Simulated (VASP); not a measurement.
OSZICAR of a VASP run on Zn (hcp):

### OSZICAR
```
       N       E                     dE             d eps       ncg     rms          rms(c)
DAV:   1     0.925182619583E+02    0.92518E+02   -0.12662E+04  4960   0.235E+03
DAV:   2    -0.215186260230E-01   -0.92540E+02   -0.91255E+02  4936   0.296E+02
DAV:   3    -0.243594713111E+01   -0.24144E+01   -0.24112E+01  6112   0.591E+01
DAV:   4    -0.244229273178E+01   -0.63456E-02   -0.63454E-02  5560   0.302E+00
DAV:   5    -0.244230240899E+01   -0.96772E-05   -0.96774E-05  5880   0.977E-02    0.458E+00
DAV:   6    -0.221796565611E+01    0.22434E+00   -0.10717E+00  4936   0.236E+01    0.333E+00
DAV:   7    -0.220693836959E+01    0.11027E-01   -0.33045E-02  6088   0.344E+00    0.170E+00
DAV:   8    -0.220173098783E+01    0.52074E-02   -0.17819E-03  6560   0.754E-01    0.471E-02
DAV:   9    -0.220172971020E+01    0.12776E-05   -0.27122E-04  6880   0.256E-01    0.327E-02
DAV:  10    -0.220173227456E+01   -0.25644E-05   -0.26251E-05  5240   0.720E-02    0.300E-03
DAV:  11    -0.220173204580E+01    0.22876E-06   -0.11788E-07  3336   0.442E-03
   1 F= -.13084878E+01 E0= -.13085601E+01  d E =-.130849E+01
```

Which electronic solver shows in the log?

It is blocked Davidson (ALGO = Normal, or the opening steps of other solvers). The INCAR had ALGO = Normal.

Can the final energy be trusted as converged?

The calculation finished and met its thresholds. It stopped with EDIFF = 1E-6, NELM = 100, NSW = 40 and EDIFFG = -0.02 after 1 ionic step (PBE GGA, plane waves, VASP's PBE PAW potentials (set 64)).

The compound is Zn in the hcp structure. This run relaxes the cell under an external pressure of 5 GPa (PSTRESS = 50), so F and E0 in the last line include the PV term: they are enthalpies, and lie above the energy of -2.202 eV in the last DAV line.
